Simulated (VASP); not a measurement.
# WSeS in VASP: a series of runs, part 2 of 2

VASP 6.6.1. Earlier steps stand in the parts before.

### Step 3. Phonons, r2SCAN+rVV10

This run uses another cell than the first one, of 64.52 Å³/atom, 0.990 times its volume.

Contents of POSCAR:

```
WSeS
1.0
    3.2377810193      0.0000000000      0.0000000000
   -1.6188905097      2.8040006168      0.0000000000
    0.0000000000      0.0000000000     21.3211447300
  W               S               Se
     1     1     1
Direct
     0.0000000000000000    0.0000000000000000    0.5026661504061555
     0.3333333300000021    0.6666666699999979    0.5744214577498300
     0.3333333300000021    0.6666666699999979    0.4229123918440217
```

Contents of INCAR.step1:

```
  ALGO = Normal
  BPARAM = 11.95
  CPARAM = 0.0093
  EDIFF = 1E-8
  EDIFFG = -0.002
  ENCUT = 600
  IBRION = 2
  ISIF = 2
  ISMEAR = 0
  IVDW_NL = 2
  KPAR = 2
  LASPH = T
  LATTICE_CONSTRAINTS = .TRUE. .TRUE. .FALSE.
  LCHARG = F
  LMIXTAU = T
  LREAL = F
  LUSE_VDW = T
  LWAVE = F
  METAGGA = R2SCAN
  NELM = 120
  NSW = 40
  PREC = Accurate
  SIGMA = 0.03
```

Contents of INCAR.step2:

```
  ALGO = Normal
  BPARAM = 11.95
  CPARAM = 0.0093
  EDIFF = 1E-8
  ENCUT = 600
  IBRION = 6
  ISIF = 2
  ISMEAR = 0
  IVDW_NL = 2
  KPAR = 2
  LASPH = T
  LATTICE_CONSTRAINTS = .TRUE. .TRUE. .FALSE.
  LCHARG = F
  LMIXTAU = T
  LREAL = F
  LUSE_VDW = T
  LWAVE = F
  METAGGA = R2SCAN
  NELM = 120
  NFREE = 2
  NSW = 1
  POTIM = 0.015
  PREC = Accurate
  SIGMA = 0.03
```

Contents of KPOINTS:

```
k-points
0
Gamma
  12 12 1
```

Potentials or basis: VASP PAW PBE potentials, release 64 (W_sv, S, Se).

Launch:

```console
$ cat potpaw_PBE.64/W_sv/POTCAR potpaw_PBE.64/S/POTCAR potpaw_PBE.64/Se/POTCAR > POTCAR
$ cp INCAR.step1 INCAR
$ mpirun -np 2 vasp_std > vasp.out
$ cp CONTCAR POSCAR
$ cp INCAR.step2 INCAR
$ mpirun -np 2 vasp_std > vasp.out
```

OUTCAR:

```text
BPARAM = 11.95
   EDIFF = 1E-8
   ENCUT = 600
   IBRION = 6
   ISIF = 2
   ISMEAR = 0
   IVDW_NL = 2
   LASPH = T
   LREAL = F
   METAGGA = R2SCAN
   NELM = 120
   NFREE = 2
   NSW = 1
   POTIM = 0.015
   PREC = Accurate

 ion  position               nearest neighbor table
   1  0.000  0.000  0.503-   2 2.42   2 2.42   2 2.42   3 2.53   3 2.53   3 2.53
   2  0.333  0.667  0.574-   1 2.42   1 2.42   1 2.42
   3  0.333  0.667  0.423-   1 2.53   1 2.53   1 2.53

  LATTYP: Found a hexagonal cell.
 ALAT       =     3.2377810193
 C/A-ratio  =     6.5851101736

  Lattice vectors:

 A1 = (   3.2377810193,   0.0000000000,   0.0000000000)
 A2 = (  -1.6188905097,   2.8040006168,   0.0000000000)
 A3 = (   0.0000000000,   0.0000000000,  21.3211447300)

Analysis of symmetry for initial positions (statically):
=====================================================================
 Subroutine PRICEL returns:
 Original cell was already a primitive cell.

[... 380 lines left out ...]
      4     -41.5508      2.00000
      5     -17.6049      2.00000
      6     -16.0563      2.00000
[... 399 lines left out ...]
  FREE ENERGIE OF THE ION-ELECTRON SYSTEM (eV)
  ---------------------------------------------------
  free  energy   TOTEN  =       -75.1957181407 eV

  energy  without entropy=      -75.1957181407  energy(sigma->0) =      -75.19571814

 INTERNAL STRAIN TENSORS FROM DISPLACED ATOMS
 ============================================

 INTERNAL STRAIN TENSOR FOR ION    1 for displacements in x,y,z  (eV/Angst):
          X           Y           Z          XY          YZ          ZX
  --------------------------------------------------------------------------------
  x     0.00000    -0.00000     0.00000    -6.68574    -0.00000     0.09219
  y    -6.68574     6.68574     0.00000    -0.00000     0.09223    -0.00000
  z    -0.01710    -0.01710    -1.50857     0.00000    -0.00000    -0.00000

 INTERNAL STRAIN TENSOR FOR ION    3 for displacements in x,y,z  (eV/Angst):
          X           Y           Z          XY          YZ          ZX
  --------------------------------------------------------------------------------
  x    -0.00000     0.00000    -0.00000     3.00419    -0.00000    15.24201
  y     3.00419    -3.00419    -0.00000     0.00000    15.24199    -0.00000
  z    11.17439    11.17439    32.16529    -0.00000    -0.00000    -0.00000

 Eigenvectors and eigenvalues of the dynamical matrix
 ----------------------------------------------------

   1 f  =   12.616486 THz    79.271718 2PiTHz  420.840668 cm-1    52.177569 meV
             X         Y         Z           dx          dy          dz
      0.000000  0.000000 10.717499     0.000000    0.000000   -0.407049
     -0.000000  1.869334 12.247301    -0.000000   -0.000000    0.912546
     -0.000000  1.869334  9.016917    -0.000000   -0.000000    0.039626
[... 43 lines left out ...]
   9 f/i=    0.001936 THz     0.012166 2PiTHz    0.064588 cm-1     0.008008 meV
             X         Y         Z           dx          dy          dz
      0.000000  0.000000 10.717499    -0.000000    0.000000   -0.789514
     -0.000000  1.869334 12.247301    -0.000000    0.000000   -0.329691
     -0.000000  1.869334  9.016917    -0.000000    0.000000   -0.517660

 ELASTIC MODULI CONTR FROM IONIC RELAXATION (kBar)
 Direction    XX          YY          ZZ          XY          YZ          ZX
 --------------------------------------------------------------------------------
 XX        -124.0605    -87.8712   -298.2877      0.0000      4.2469     -0.0000
 YY         -87.8712   -124.0605   -298.2877      0.0000     -4.2469      0.0000
 ZZ        -298.2877   -298.2877   -840.2243      0.0000      0.0000      0.0000
 XY           0.0000      0.0000      0.0000    -18.0946      0.0000      4.2468
 YZ           4.2469     -4.2469      0.0000      0.0000   -408.9070      0.0000
 ZX          -0.0000      0.0000      0.0000      4.2468      0.0000   -408.9073
 --------------------------------------------------------------------------------
```

OUTCAR.step1:

```text
BPARAM = 11.95
   EDIFF = 1E-8
   EDIFFG = -0.002
   ENCUT = 600
   IBRION = 2
   ISIF = 2
   ISMEAR = 0
   IVDW_NL = 2
   LASPH = T
   LREAL = F
   METAGGA = R2SCAN
   NELM = 120
[... 281 lines left out ...]
 cond. band min:      -0.3277052042   @ k =   0.3333   0.3333   0.0000
 fundamental gap:      1.8408056366
 Fermi energy:        -1.9674354815

 k-point     1 :       0.0000    0.0000    0.0000
  band No.  band energies     occupation
      1     -78.1032      2.00000
      2     -41.6962      2.00000
      3     -41.5543      2.00000
      4     -41.5543      2.00000
      5     -17.6426      2.00000
      6     -16.0573      2.00000
[... 399 lines left out ...]
  FREE ENERGIE OF THE ION-ELECTRON SYSTEM (eV)
  ---------------------------------------------------
  free  energy   TOTEN  =       -75.1976403937 eV

  energy  without entropy=      -75.1976403937  energy(sigma->0) =      -75.19764039

 reached required accuracy - stopping structural energy minimisation
```

Wall time 2.7 h (2 MPI ranks of AMD EPYC 9R45 (Zen 5), shared host); peak memory 1.2 GiB.

What came out:

- Highest phonon frequency at Γ, LO-TO splitting left out: 421 cm⁻¹

Phonon frequencies in cm⁻¹ (negative: imaginary):
```csv
q point,frequencies
"(0.000, 0.000, 0.000)",0 0 0 204 204 284 331 331 421
```

Caveat: the PAW data sets were made with another functional, which shifts forces and pressure a little.
